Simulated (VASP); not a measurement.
These are revTPSS meta-GGA, VASP's PBE PAW potentials (set 64) (plane waves; VASP 6.6.1) values and carry that method's errors.

Input for VASP

**INCAR**
```
ALGO=Normal
EDIFF=1E-7
ENCUT=520
ISIF=2
ISMEAR=1
LASPH=.TRUE.
LCHARG=.FALSE.
LMAXMIX=6
LMIXTAU=.TRUE.
LREAL=.FALSE.
LWAVE=.FALSE.
METAGGA=RTPSS
NELM=100
PREC=Accurate
SIGMA=0.1
SYSTEM=Pt3Ti
```

File KPOINTS:
```
Automatic mesh
0
Gamma
8 8 8
0 0 0
```

File POSCAR:
```
Pt3Ti
1
    3.8227332513     0.0000000000     0.0000000000
    0.0000000000     3.8227332513     0.0000000000
    0.0000000000     0.0000000000     3.8227332513
Ti Pt
1 3
Direct
  0.0000000000   0.0000000000   0.0000000000
  0.0000000000   0.5000000000   0.5000000000
  0.5000000000   0.0000000000   0.5000000000
  0.5000000000   0.5000000000   0.0000000000
```

POTCAR, in this order: Ti_sv Pt (PBE.64 set). Program: vasp_std.

What VASP printed:

**OSZICAR**
```
       N       E                     dE             d eps       ncg     rms          rms(c)
DAV:   1     0.605964544850E+03    0.60596E+03   -0.27030E+04  1750   0.237E+03
DAV:   2     0.168784854938E+03   -0.43718E+03   -0.42809E+03  2083   0.602E+02
DAV:   3     0.114191575941E+03   -0.54593E+02   -0.52313E+02  2976   0.186E+02
DAV:   4     0.109680241812E+03   -0.45113E+01   -0.44376E+01  2665   0.599E+01
DAV:   5     0.109397470733E+03   -0.28277E+00   -0.28134E+00  2963   0.122E+01    0.342E+01
DAV:   6     0.943909778386E+02   -0.15006E+02   -0.11333E+02  1849   0.986E+01    0.186E+01
DAV:   7     0.925801731130E+02   -0.18108E+01   -0.23391E+01  2272   0.482E+01    0.933E+00
DAV:   8     0.986461043288E+02    0.60659E+01   -0.78621E+00  1766   0.283E+01    0.560E+00
DAV:   9     0.937325999141E+02   -0.49135E+01   -0.51815E+00  2041   0.209E+01    0.246E+00
DAV:  10     0.933288410817E+02   -0.40376E+00   -0.35711E+00  2514   0.129E+01    0.205E+00
DAV:  11     0.933257640347E+02   -0.30770E-02   -0.79307E-02  1963   0.214E+00    0.210E+00
DAV:  12     0.933747483678E+02    0.48984E-01   -0.52682E-03  2217   0.643E-01    0.214E+00
DAV:  13     0.934562361730E+02    0.81488E-01   -0.89023E-02  2523   0.167E+00    0.275E+00
DAV:  14     0.930559471344E+02   -0.40029E+00   -0.95755E-01  2324   0.863E+00    0.338E+00
DAV:  15     0.930225605328E+02   -0.33387E-01   -0.13037E-01  2504   0.264E+00    0.180E+00
DAV:  16     0.931062153315E+02    0.83655E-01   -0.10823E+00  2658   0.501E+00    0.288E+00
DAV:  17     0.931219156528E+02    0.15700E-01   -0.33743E-01  2706   0.287E+00    0.401E+00
DAV:  18     0.931181167811E+02   -0.37989E-02   -0.96391E-03  1894   0.549E-01    0.398E+00
DAV:  19     0.931118892992E+02   -0.62275E-02   -0.50534E-04  2059   0.179E-01    0.386E+00
DAV:  20     0.930011623156E+02   -0.11073E+00   -0.29854E-01  2638   0.278E+00    0.158E+00
DAV:  21     0.929808240112E+02   -0.20338E-01   -0.13457E-01  2640   0.205E+00    0.731E-01
DAV:  22     0.929866958523E+02    0.58718E-02   -0.23379E-02  2665   0.764E-01    0.461E-01
DAV:  23     0.929888363141E+02    0.21405E-02   -0.56429E-03  2365   0.275E-01    0.356E-01
DAV:  24     0.929869764339E+02   -0.18599E-02   -0.11485E-03  1991   0.248E-01    0.246E-01
DAV:  25     0.929867339062E+02   -0.24253E-03   -0.48140E-04  2122   0.122E-01    0.256E-01
DAV:  26     0.929866928362E+02   -0.41070E-04   -0.41939E-05  2414   0.598E-02    0.240E-01
DAV:  27     0.929866266592E+02   -0.66177E-04   -0.41883E-06  2308   0.174E-02    0.232E-01
DAV:  28     0.929865218217E+02   -0.10484E-03   -0.96380E-06  2517   0.224E-02    0.220E-01
DAV:  29     0.929863710934E+02   -0.15073E-03   -0.25449E-05  1885   0.471E-02    0.193E-01
DAV:  30     0.929860528345E+02   -0.31826E-03   -0.12979E-04  2004   0.901E-02    0.141E-01
DAV:  31     0.929857889945E+02   -0.26384E-03   -0.25848E-04  2542   0.116E-01    0.802E-02
DAV:  32     0.929857263762E+02   -0.62618E-04   -0.85238E-05  2143   0.623E-02    0.571E-02
DAV:  33     0.929857045957E+02   -0.21780E-04   -0.47203E-05  2272   0.479E-02    0.509E-02
DAV:  34     0.929856975622E+02   -0.70335E-05   -0.10079E-05  2459   0.238E-02    0.547E-02
DAV:  35     0.929856971843E+02   -0.37790E-06   -0.37632E-06  2261   0.109E-02    0.490E-02
DAV:  36     0.929856986556E+02    0.14713E-05   -0.23266E-06  2377   0.740E-03    0.400E-02
DAV:  37     0.929857002900E+02    0.16344E-05   -0.13802E-06  2219   0.875E-03    0.243E-02
DAV:  38     0.929857002485E+02   -0.41503E-07   -0.25095E-06  2348   0.118E-02    0.942E-03
DAV:  39     0.929857007305E+02    0.48202E-06   -0.10709E-06  2193   0.699E-03    0.302E-03
DAV:  40     0.929857006704E+02   -0.60086E-07   -0.16023E-07  1276   0.283E-03
   1 F= 0.92985701E+02 E0= 0.92985552E+02  d E =0.446056E-03
```

OUTCAR:
```
------------------------ aborting loop because EDIFF is reached ----------------------------------------
  FORCE on cell =-STRESS in cart. coord.  units (eV):
  Direction    XX          YY          ZZ          XY          YZ          ZX
  --------------------------------------------------------------------------------------
  Total        6.7384403      6.7384403      6.7384403      0.0000000      0.0000000     -0.0000000
  in kB      193.2626731    193.2626731    193.2626731      0.0000000      0.0000000     -0.0000000
  external PRESSURE =     193.2626731 kB  Pullay stress =       0.0000000 kB
  volume of cell :       55.86
      direct lattice vectors                 reciprocal lattice vectors
     3.822733251  0.000000000  0.000000000     0.261592932  0.000000000  0.000000000
     0.000000000  3.822733251  0.000000000     0.000000000  0.261592932  0.000000000
     0.000000000  0.000000000  3.822733251     0.000000000  0.000000000  0.261592932
 POSITION                                       TOTAL-FORCE (eV/Angst)
 -----------------------------------------------------------------------------------
      0.00000      0.00000      0.00000         0.000000      0.000000      0.000000
      0.00000      1.91137      1.91137         0.000000      0.000000      0.000000
      1.91137      0.00000      1.91137         0.000000      0.000000      0.000000
      1.91137      1.91137      0.00000         0.000000      0.000000      0.000000
 -----------------------------------------------------------------------------------
    total drift:                                0.000000      0.000000      0.000000
  FREE ENERGIE OF THE ION-ELECTRON SYSTEM (eV)
  ---------------------------------------------------
  free  energy   TOTEN  =        92.9857006704 eV

  energy  without entropy=       92.9852546142  energy(sigma->0) =       92.98555199
```
(Selected blocks of OUTCAR.)

File OUTCAR:
```
 val. band max:       12.9163644803   @ k =   0.3750   0.0000   0.0000

 cond. band min:      12.9541870872   @ k =   0.5000   0.1250   0.0000


 Fermi energy:        12.9266384858

 k-point     1 :       0.0000    0.0000    0.0000
  band No.  band energies     occupation
      1     -46.3006      2.00000
      2     -21.9708      2.00000
      3     -21.9708      2.00000
      4     -21.9708      2.00000
      5       2.0641      2.00000
      6       4.6889      2.00000
      7       5.1316      2.00000
      8       5.1316      2.00000
      9       5.4722      2.00000
     10       5.4722      2.00000
     11       5.4722      2.00000
     12       8.8970      2.00000
     13       8.8970      2.00000
     14       8.8970      2.00000
     15      11.0117      2.00000
     16      11.0117      2.00000
     17      12.3136      2.00000
     18      12.9648      0.40381
     19      12.9648      0.40381
     20      12.9648      0.40381
     21      14.4376     -0.00000
     22      14.4376     -0.00000
     23      14.4376     -0.00000
     24      14.4625     -0.00000
     25      14.4625     -0.00000

 k-point     2 :       0.1250    0.0000    0.0000
  band No.  band energies     occupation
      1     -46.3002      2.00000
      2     -21.9763      2.00000
      3     -21.9716      2.00000
      4     -21.9716      2.00000
      5       2.2837      2.00000
      6       4.8332      2.00000
      7       5.2195      2.00000
      8       5.3176      2.00000
      9       5.5545      2.00000
     10       5.6145      2.00000
     11       5.6145      2.00000
     12       8.7556      2.00000
     13       8.9665      2.00000
     14       8.9665      2.00000
     15      10.8100      2.00000
     16      11.0398      2.00000
     17      12.0125      2.00000
     18      12.0125      2.00000
     19      12.0992      2.00000
     20      12.9654      0.39481
     21      13.3490     -0.00000
     22      14.1889     -0.00000
     23      14.1889     -0.00000
...
```

Unless said otherwise, spin-orbit coupling is left out, though it shifts the bands of the heavy elements here.

The compound is Pt3Ti in the L1_2 structure. This cell is one point of a volume scan, at 0.94 of the reference volume.
